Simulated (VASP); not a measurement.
# FeCo (P4/mmm) in VASP: further runs

Runs on FeCo. Level: PBE. Tasks: single point.

All numbers are computed with VASP 6.6.1; they aren't measurements. Logs are shortened: lines on timing, memory, paths and dates and some standing lists are left out, and cuts for length are marked.

**1. The cell of the first run**

Symmetry: P4/mmm, No. 123, tetragonal system. Conventional cell: a = 2.878 Å, b = 2.878 Å, c = 2.804 Å, α = 90.00°, β = 90.00°, γ = 90.00°. Fe (site symmetry 4/mmm) has 8 Co at 2.47 Å and 6 Fe at 2.80 to 2.88 Å within 3.3 Å. Within 3.3 Å of Co (site symmetry 4/mmm) lie 8 Fe at 2.47 Å and 6 Co at 2.80 to 2.88 Å.

**2. Single point, PBE, collinear spin, ferromagnetic start**

The input, INCAR:

```
SYSTEM = FeCo
ALGO     = Normal         ! electronic algorithm
EDIFF    = 1E-7           ! SCF threshold, eV
ENCUT    = 520            ! plane-wave cutoff, eV
GGA      = PE             ! functional
ISIF     = 2              ! what is computed and relaxed
ISMEAR   = -1             ! smearing method
ISPIN    = 2              ! spin polarisation
LASPH    = .TRUE.         ! aspherical terms in the spheres
LCHARG   = .FALSE.        ! write CHGCAR
LMAXMIX  = 4              ! l up to which the mixer works
LORBIT   = 11             ! projections on sites
LREAL    = .FALSE.        ! projectors in reciprocal space
LWAVE    = .FALSE.        ! write WAVECAR
MAGMOM   = 2.4 1.7        ! initial moments
NBANDS   = 20             ! bands
NELM     = 150            ! most SCF steps
PREC     = Accurate       ! precision mode
SIGMA    = 0.1            ! smearing width, eV
```

The input, KPOINTS:

```
k-points
0
G
  12 12 11
  0 0 0
```

The input, POSCAR:

```
FeCo
1.0
    2.8780000000      0.0000000000      0.0000000000
    0.0000000000      2.8780000000      0.0000000000
    0.0000000000      0.0000000000      2.8040152129
Fe Co
1 1
Direct
    0.0000000000      0.0000000000      0.0000000000
    0.5000000000      0.5000000000      0.5000000000
```

Potentials or basis: VASP PAW PBE potentials, release 64 (Fe, Co).

Run with:

```
> cat potpaw_PBE.64/Fe/POTCAR potpaw_PBE.64/Co/POTCAR > POTCAR
> mpirun -np 1 vasp_std > vasp.out
```

OUTCAR:

```text
SYSTEM = FeCo
   EDIFF = 1E-7
   ENCUT = 520
   GGA = PE
   ISIF = 2
   ISMEAR = -1
   ISPIN = 2
   LASPH = .TRUE.
   LORBIT = 11
   LREAL = .FALSE.
   NELM = 150
   PREC = Accurate

 ion  position               nearest neighbor table
   1  0.000  0.000  0.000-   2 2.47   2 2.47   2 2.47   2 2.47   2 2.47   2 2.47   2 2.47   2 2.47

   2  0.500  0.500  0.500-   1 2.47   1 2.47   1 2.47   1 2.47   1 2.47   1 2.47   1 2.47   1 2.47

  LATTYP: Found a simple tetragonal cell.
 ALAT       =     2.8780000000
 C/A-ratio  =     0.9742929857

  Lattice vectors:

 A1 = (   2.8780000000,   0.0000000000,   0.0000000000)
 A2 = (   0.0000000000,   2.8780000000,   0.0000000000)
 A3 = (   0.0000000000,   0.0000000000,   2.8040152129)

Analysis of symmetry for initial positions (statically):
=====================================================================
 Subroutine PRICEL returns:
 Original cell was already a primitive cell.

 Routine SETGRP: Setting up the symmetry group for a
 simple tetragonal supercell.

 Subroutine GETGRP returns: Found 16 space group operations
 (whereof 16 operations were pure point group operations)
 out of a pool of 16 trial point group operations.

The static configuration has the point symmetry D_4h.

Analysis of symmetry for dynamics (positions and initial velocities):
=====================================================================
 Subroutine PRICEL returns:
 Original cell was already a primitive cell.

 Routine SETGRP: Setting up the symmetry group for a
 simple tetragonal supercell.

 Subroutine GETGRP returns: Found 16 space group operations
 (whereof 16 operations were pure point group operations)
 out of a pool of 16 trial point group operations.

The dynamic configuration has the point symmetry D_4h.

Analysis of structural, dynamic, and magnetic symmetry:
=====================================================================
 Subroutine PRICEL returns:
 Original cell was already a primitive cell.

 Routine SETGRP: Setting up the symmetry group for a
 simple tetragonal supercell.

 Subroutine GETGRP returns: Found 16 space group operations
 (whereof 16 operations were pure point group operations)
 out of a pool of 16 trial point group operations.

The overall configuration has the point symmetry D_4h.

 Subroutine INISYM returns: Found 16 space group operations
 (whereof 16 operations are pure point group operations),
 and found     1 'primitive' translations

----------------------------------------------------------------------------------------

                                     Primitive cell

  volume of cell :      23.2253

  direct lattice vectors                    reciprocal lattice vectors
     2.878000000  0.000000000  0.000000000     0.347463516  0.000000000  0.000000000
     0.000000000  2.878000000  0.000000000     0.000000000  0.347463516  0.000000000
     0.000000000  0.000000000  2.804015213     0.000000000  0.000000000  0.356631446

  length of vectors
     2.878000000  2.878000000  2.804015213     0.347463516  0.347463516  0.356631446

  position of ions in fractional coordinates (direct lattice)
     0.000000000  0.000000000  0.000000000
     0.500000000  0.500000000  0.500000000

  ion indices of the primitive-cell ions
   primitive index   ion index
                 1           1
                 2           2

----------------------------------------------------------------------------------------

 KPOINTS: k-points

Automatic generation of k-mesh.
 Grid dimensions read from file:
 generate k-points for:   12   12   11

 Generating k-lattice:

  Cartesian coordinates                     Fractional coordinates (reciprocal lattice)
     0.028955293  0.000000000  0.000000000     0.083333333  0.000000000  0.000000000
     0.000000000  0.028955293  0.000000000     0.000000000  0.083333333  0.000000000
     0.000000000  0.000000000  0.032421041     0.000000000  0.000000000  0.090909091

  Length of vectors
     0.028955293  0.028955293  0.032421041

  Shift w.r.t. Gamma in fractional coordinates (k-lattice)
     0.000000000  0.000000000  0.000000000

 Subroutine IBZKPT returns following result:
 ===========================================

 Found    168 irreducible k-points:

 Following reciprocal coordinates:
            Coordinates               Weight
  0.000000  0.000000  0.000000      1.000000
  0.083333  0.000000  0.000000      4.000000
  0.166667  0.000000  0.000000      4.000000
  0.250000  0.000000  0.000000      4.000000
  0.333333  0.000000  0.000000      4.000000
  0.416667  0.000000  0.000000      4.000000
[... 16 lines left out ...]
  0.333333  0.333333  0.000000      4.000000
  0.416667  0.333333  0.000000      8.000000
 [... further k-points ...]
   k-points           NKPTS =    168   k-points in BZ     NKDIM =    168   number of bands    NBANDS=     20
   number of dos      NEDOS =    301   number of ions     NIONS =      2
   total plane-waves  NPLWV =  13824
   dimension x,y,z NGX =    24 NGY =   24 NGZ =   24
   dimension x,y,z NGXF=    48 NGYF=   48 NGZF=   48
   ions per type =               1   1
   NGX,Y,Z   is equivalent  to a cutoff of  13.86, 13.86, 14.23 a.u.
   NGXF,Y,Z  is equivalent  to a cutoff of  27.73, 27.73, 28.46 a.u.
 SYSTEM =  FeCo
   PREC   = accura    normal or accurate (medium, high low for compatibility)
   ISTART =      0    job   : 0-new  1-cont  2-samecut
   ICHARG =      2    charge: 1-file 2-atom 10-const
   ISPIN  =      2    spin polarized calculation?
   LNONCOLLINEAR =      F non collinear calculations
   LSORBIT =      F    spin-orbit coupling
   LASPH  =      T    aspherical Exc in radial PAW
   ENCUT  =  520.0 eV  38.22 Ry    6.18 a.u.   5.35  5.35  5.21*2*pi/ulx,y,z
   NELM   =    150;   NELMIN=  2; NELMDL= -5     # of ELM steps
   EDIFF  = 0.1E-06   stopping-criterion for ELM
   LREAL  =      F    real-space projection
   EDIFFG = 0.1E-05   stopping-criterion for IOM
   NSW    =      0    number of steps for IOM
   IBRION =     -1    ionic relax: 0-MD 1-quasi-New 2-CG
   NFREE  =      0    steps in history (QN), initial steepest desc. (CG)
   ISIF   =      2    stress and relaxation
   ISYM   =      2    0-nonsym 1-usesym 2-fastsym
   POTIM  = 0.5000    time-step for ionic-motion
   TEBEG  =    0.0;   TEEND  =   0.0 temperature during run
   PSTRESS=    0.0 pullay stress
   NELECT =      17.0000    total number of electrons
   NUPDOWN=      -1.0000    fix difference up-down
   EMIN   =  10.00;   EMAX   =-10.00  energy-range for DOS
   EFERMI =   0.00;   METHOD = LEGACY
   ISMEAR =    -1;   SIGMA  =   0.10  broadening in eV -4-tet -1-fermi 0-gaus
   EFERMI_NEDOS =   21; number of points for ismear=-14 and -15
   IALGO  =     38    algorithm
   IMIX   =      4    mixing-type and parameters
     AMIX     =   0.40;   BMIX     =  1.00
     AMIX_MAG =   1.60;   BMIX_MAG =  1.00
  volume/ion in A,a.u.               =      11.61        78.37
  Fermi-wavevector in a.u.,A,eV,Ry     =   1.475380  2.788063 29.616420  2.176745
  Thomas-Fermi vector in A             =   2.590036
   LORBIT       =     11    0 simple, 1 ext, 2 COOP (PROOUT), +10 PAW based schemes
   GGA     = PE    functional components
   LHFCALC =     F    Hartree Fock is set to
   AEXX    =    0.0000 exact exchange contribution
   IVDW    =     0    specifies the selected vdW correction
   LEPSILON=     F    determine dielectric tensor
   LRPA    =     F    only Hartree local field effects (RPA)
 spin polarized calculation
  energy-cutoff  :      520.00
  volume of cell :       23.23
 maximum number of plane-waves:       641
 NGX is ok and might be reduce to    24
   NGX = 11   NGY = 11   NGZ = 11

 number of electron      16.9999999 magnetization       4.4968210

 Free energy of the ion-electron system (eV)
  ---------------------------------------------------
  ext. energy  EPLUGINS =         0.00000000
  ---------------------------------------------------
  free energy    TOTEN  =       -15.42333690 eV

  energy without entropy =      -15.37694969  energy(sigma->0) =      -15.40014330

 E-fermi :   7.9561     XC(G=0): -12.9967

 val. band max:        7.9560878356   @ k =   0.0833   0.0000   0.3636
 cond. band min:       7.9606188086   @ k =   0.4167   0.1667   0.0000
 fundamental gap:      0.0045309730
 Fermi energy:         7.9560898451

 spin component 1

 k-point     1 :       0.0000    0.0000    0.0000
  band No.  band energies     occupation
      1      -0.9758      1.00000
      2       2.6101      1.00000
      3       2.6726      1.00000
      4       4.8223      1.00000
      5       4.9559      1.00000
      6       4.9559      1.00000
[... 12 lines left out ...]
     19      32.1753      0.00000
     20      32.7844      0.00000

 k-point     2 :       0.0833    0.0000    0.0000
  band No.  band energies     occupation
      1      -0.8381      1.00000
      2       2.6663      1.00000
      3       2.7260      1.00000
      4       4.8244      1.00000
      5       4.9574      1.00000
      6       4.9903      1.00000
[... 12 lines left out ...]
     19      31.9183      0.00000
     20      32.6036      0.00000
[... 465 lines left out ...]
      3       4.2740      1.00000
      4       4.4317      1.00000
      5       4.6647      1.00000
      6       5.2274      1.00000
[... 12 lines left out ...]
     19      31.1017      0.00000
     20      33.3908      0.00000

 k-point    24 :       0.4167    0.3333    0.0000
  band No.  band energies     occupation
      1       2.4585      1.00000
      2       2.8701      1.00000
      3       4.2223      1.00000
      4       4.4199      1.00000
      5       4.8622      1.00000
      6       5.4373      1.00000
[... 12 lines left out ...]
     19      31.6964      0.00000
     20      34.2559      0.00000

 [... further k-points ...]

 spin component 2

 k-point     1 :       0.0000    0.0000    0.0000
  band No.  band energies     occupation
      1      -0.8330      1.00000
      2       4.5045      1.00000
      3       4.5540      1.00000
      4       6.7154      1.00000
      5       6.8825      0.99998
      6       6.8826      0.99998
[... 12 lines left out ...]
     19      31.9243      0.00000
     20      32.5478      0.00000

 k-point     2 :       0.0833    0.0000    0.0000
  band No.  band energies     occupation
      1      -0.6947      1.00000
      2       4.5508      1.00000
      3       4.6140      1.00000
      4       6.7107      1.00000
      5       6.8774      0.99998
      6       6.9175      0.99997
[... 12 lines left out ...]
     19      31.7610      0.00000
     20      32.4376      0.00000
[... 465 lines left out ...]
      3       6.0980      1.00000
      4       6.1420      1.00000
      5       6.4823      1.00000
      6       6.5377      1.00000
[... 12 lines left out ...]
     19      31.4738      0.00000
     20      33.5670      0.00000

 k-point    24 :       0.4167    0.3333    0.0000
  band No.  band energies     occupation
      1       3.3487      1.00000
      2       4.2311      1.00000
      3       6.0338      1.00000
      4       6.2309      1.00000
      5       6.5196      1.00000
      6       6.7188      1.00000
[... 12 lines left out ...]
     19      32.1333      0.00000
     20      34.7424      0.00000

 [... further k-points ...]

------------------------ aborting loop because EDIFF is reached ----------------------------------------

  FORCE on cell =-STRESS in cart. coord.  units (eV):
  Direction    XX          YY          ZZ          XY          YZ          ZX
  --------------------------------------------------------------------------------------
  -------------------------------------------------------------------------------------
  Total       -0.4472042     -0.4472042     -0.0830569      0.0000000      0.0000000      0.0000000
  in kB      -30.8499529    -30.8499529     -5.7295996      0.0000000      0.0000000      0.0000000
  external PRESSURE =     -22.4765018 kB  Pullay stress =       0.0000000 kB

 VOLUME and BASIS-vectors are now :
 -----------------------------------------------------------------------------
  energy-cutoff  :      520.00
  volume of cell :       23.23
      direct lattice vectors                 reciprocal lattice vectors
     2.878000000  0.000000000  0.000000000     0.347463516  0.000000000  0.000000000
     0.000000000  2.878000000  0.000000000     0.000000000  0.347463516  0.000000000
     0.000000000  0.000000000  2.804015213     0.000000000  0.000000000  0.356631446

 POSITION                                       TOTAL-FORCE (eV/Angst)
 -----------------------------------------------------------------------------------
      0.00000      0.00000      0.00000         0.000000      0.000000      0.000000
      1.43900      1.43900      1.40201         0.000000      0.000000      0.000000
 -----------------------------------------------------------------------------------
    total drift:                                0.000000      0.000000     -0.000000

  FREE ENERGIE OF THE ION-ELECTRON SYSTEM (eV)
  ---------------------------------------------------
  free  energy   TOTEN  =       -15.4233369049 eV

  energy  without entropy=      -15.3769496891  energy(sigma->0) =      -15.40014330

 total charge

# of ion       s       p       d       tot
------------------------------------------
    1        0.469   0.518   6.148   7.135
    2        0.479   0.502   7.238   8.220
--------------------------------------------------
tot          0.948   1.020  13.386  15.354

 magnetization (x)

# of ion       s       p       d       tot
------------------------------------------
    1       -0.000  -0.044   2.813   2.769
    2       -0.012  -0.054   1.817   1.751
--------------------------------------------------
tot         -0.012  -0.099   4.631   4.520
```

It took 82 s on 1 thread of Intel Xeon 6975P-C, shared host; peak memory 0.25 GiB.

What came out:

```yaml
Free_energy: -15.4233 eV
Pressure: -2.2 GPa
Net_moment: 4.50 μB per cell
Site_moments: Fe +2.77; Co +1.75 μB
Valence_electrons_inside_the_program's_atomic_spheres: Fe 7.13; Co 8.22
```

Stress tensor (GPa, compression positive):
```
-3.08  0.00  0.00
 0.00 -3.08  0.00
 0.00  0.00 -0.57
```

**3. Single point, PBE, collinear spin, ferromagnetic start**

This run uses another cell than the first one, of 11.65 Å³/atom.

The input, INCAR:

```
PREC = Accurate
ENCUT = 520
EDIFF = 1E-7
ISMEAR = -1
SIGMA = 0.1
LREAL = F
LASPH = T
NELM = 150
ALGO = Normal
ISIF = 2
LWAVE = F
LCHARG = F
ISPIN = 2
MAGMOM = 2.4 1.7
LORBIT = 11
LMAXMIX = 4
GGA = PE
NBANDS = 20
```

The input, KPOINTS:

```
regular mesh
0
Gamma
  12 12 11
```

Edit POSCAR of step 2 so:

```diff
@@ -4,3 +4,3 @@
     0.0000000000      2.8780000000      0.0000000000
-    0.0000000000      0.0000000000      2.8040152129
+    0.0000000000      0.0000000000      2.8134000000
 Fe Co
```

Potentials or basis: VASP PAW PBE potentials, release 64 (Fe, Co).

Run with:

```
> cat potpaw_PBE.64/Fe/POTCAR potpaw_PBE.64/Co/POTCAR > POTCAR
> mpirun -np 1 vasp_std > vasp.out
```

It took 97 s on 1 thread of Intel Xeon 6975P-C, shared host; peak memory 0.25 GiB.

It converged, with:

| Property | Result |
| --- | --- |
| Free energy | -15.4228 eV |
| Pressure | -2.8 GPa |
| Net moment | 4.50 μB per cell |
| Site moments | Fe +2.77; Co +1.75 μB |
| Valence electrons inside the program's atomic spheres | Fe 7.13; Co 8.21 |

Stress tensor (GPa, compression positive):
```
-3.56  0.00  0.00
 0.00 -3.56  0.00
 0.00  0.00 -1.43
```

Levels at points of the mesh, in eV from the Fermi level:
Spin up:
```
           k point  band 9  band 10  band 11  band 12  band 13  band 14
(0.00, 0.00, 0.00)   -0.90    -0.90    -0.87     8.76     8.76     9.63
(0.50, 0.00, 0.00)   -2.04    -1.90    -0.96    -0.70    15.50    15.66
(0.50, 0.50, 0.00)   -0.67    -0.67    -0.23    -0.23     5.85     6.02
```
Spin down:
```csv
k point,band 3,band 4,band 5,band 6,band 7,band 8,band 9,band 10
"(0.00, 0.00, 0.00)",-3.39,-1.22,-1.08,-1.08,0.74,0.91,1.51,1.51
"(0.50, 0.00, 0.00)",-1.61,-1.13,-1.12,-1.01,-0.33,-0.31,-0.16,0.71
"(0.50, 0.50, 0.00)",-2.11,-2.11,-0.16,-0.16,0.43,0.57,0.69,1.45
```
